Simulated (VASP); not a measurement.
These are PBE GGA, VASP's PBE PAW potentials (set 64) (plane waves; VASP) values and carry that method's errors.

VASP input:

### POSCAR
```
MoSe2
1
    3.3161918645     0.0000000000     0.0000000000
   -1.6580959323     2.8719062657     0.0000000000
    0.0000000000     0.0000000000    15.3559656490
Mo Se
2 4
Direct
  0.0000000000   0.0000000000   0.2500000000
  0.0000000000   0.0000000000   0.7500000000
  0.3333330000   0.6666670000   0.3689500000
  0.6666670000   0.3333330000   0.6310500000
  0.6666670000   0.3333330000   0.8689500000
  0.3333330000   0.6666670000   0.1310500000
```

### KPOINTS
```
Automatic
0
Gamma
9 9 2
0 0 0
```

INCAR:
```
! general
SYSTEM   =  MoSe2
PREC     =  Normal
ENCUT    =  400
LREAL    =  F
LASPH    =  T

! electronic loop
EDIFF    =  1E-5
NELM     =  100
NELMIN   =  4
ALGO     =  Fast
LMAXMIX  =  4

! smearing
ISMEAR   =  0
SIGMA    =  0.05

! functional
GGA      =  PE

! ions
IBRION   =  2
NSW      =  20
ISIF     =  2
EDIFFG   =  -0.03

! output
LWAVE    =  F
LCHARG   =  F
```

POTCAR, in this order: Mo Se (PBE.64 set). Program: vasp_std.

Without a dispersion term in the relaxation, distances and binding between the weakly bound layers, chains or molecules are unreliable, and so is what depends on them.

Question: Predict the energy per atom (σ→0), band gap (on the k-mesh).

Answer: 
```yaml
energy per atom (σ→0): -6.660 eV/atom
band gap (on the k-mesh): 1.44 eV
```

**OSZICAR**
```
...
RMM:   2    -0.399484499998E+02   -0.40735E-01   -0.55671E-01  1056   0.418E+00    0.141E+00
RMM:   3    -0.399560270528E+02   -0.75771E-02   -0.72077E-02  1078   0.156E+00    0.881E-01
RMM:   4    -0.399567735501E+02   -0.74650E-03   -0.12203E-02  1118   0.644E-01    0.124E-01
RMM:   5    -0.399570694165E+02   -0.29587E-03   -0.35001E-03  1224   0.301E-01    0.696E-02
RMM:   6    -0.399571106747E+02   -0.41258E-04   -0.63630E-04  1264   0.120E-01    0.558E-02
RMM:   7    -0.399571082260E+02    0.24487E-05   -0.12086E-04  1050   0.592E-02    0.110E-02
RMM:   8    -0.399571091533E+02   -0.92730E-06   -0.30421E-05   695   0.280E-02
   3 F= -.39957109E+02 E0= -.39957109E+02  d E =-.701253E+00
```

The structure starts from a computed database's layered MoSe2 entry (P6_3/mmc), but the cell isn't the entry's: c is 15.36 Å here and 13.90 Å there, so the layers lie farther apart, and the gap belongs to this wider spacing. How the phase stands against other phases isn't given here. This run relaxes the ions in a fixed cell. Symmetry was kept, so distortions that lower it aren't found.
